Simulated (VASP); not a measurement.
A run of VASP 6.6.1 is set up as follows.

File INCAR:

```
PREC     = Accurate       # precision mode
ENCUT    = 520            # plane-wave cutoff, eV
EDIFF    = 1E-6           # SCF threshold, eV
ISMEAR   = -1             # smearing method
SIGMA    = 0.1            # smearing width, eV
LREAL    = False          # projectors in reciprocal space
LASPH    = True           # aspherical terms in the spheres
NELM     = 150            # most SCF steps
ALGO     = Fast           # electronic algorithm
ISIF     = 2              # what is computed and relaxed
LWAVE    = False          # write WAVECAR
LCHARG   = False          # write CHGCAR
ISPIN    = 2              # spin polarisation
MAGMOM   = 0 0 0 0 0      # initial moments
LORBIT   = 11             # projections on sites
LMAXMIX  = 4              # l up to which the mixer works
GGA      = PE             # functional
NBANDS   = 36             # bands
```

Contents of KPOINTS:

```
Automatic mesh
0
Gamma
  6 6 3
  0 0.5 0.5
```

File POSCAR:

```
CdCuHgO2
1.0
    3.0805420000      1.8167640000      0.0022630000
    3.0687740000     -1.7965380000     -0.0135590000
    0.1451050000     -0.0264850000     -6.1264400000
Cd Hg O Cu
1 1 2 1
Direct
    0.9904420000      0.9982620000      0.0055170000
    0.4845360000      0.4961110000      0.5020230000
    0.3217660000      0.3338660000      0.2028520000
    0.6437500000      0.6770050000      0.7914670000
    0.6825590000      0.9019940000      0.3085420000
```

Potentials or basis: VASP PAW PBE potentials, release 64 (Cd, Hg, O, Cu).

Run with:

```sh
$ cat potpaw_PBE.64/Cd/POTCAR potpaw_PBE.64/Hg/POTCAR potpaw_PBE.64/O/POTCAR potpaw_PBE.64/Cu/POTCAR > POTCAR
$ mpirun -np 1 vasp_std > vasp.out
```

**Question.** Estimate the largest force.

**Answer.** 9.728 eV/Å.

**Question.** Estimate the pressure.

**Answer.** 43.1 GPa.

**Question.** Predict the net moment.

**Answer.** 0.00 μB per cell.

Stress tensor (GPa, compression positive):
```
 38.26 -12.62   6.76
-12.62  42.35  -5.17
  6.76  -5.17  48.55
```

Caveat: the pressure on the cell as given is tens of GPa. The run has no spin-orbit coupling, so splittings on Hg are missing.

Timing: the PBE single point behind this (5 atoms in its input) took 4.5 min (wall time) on one MPI rank of Intel Xeon Platinum 8259CL (Skylake/Cascade Lake). The host was shared with other jobs, which can slow a run.
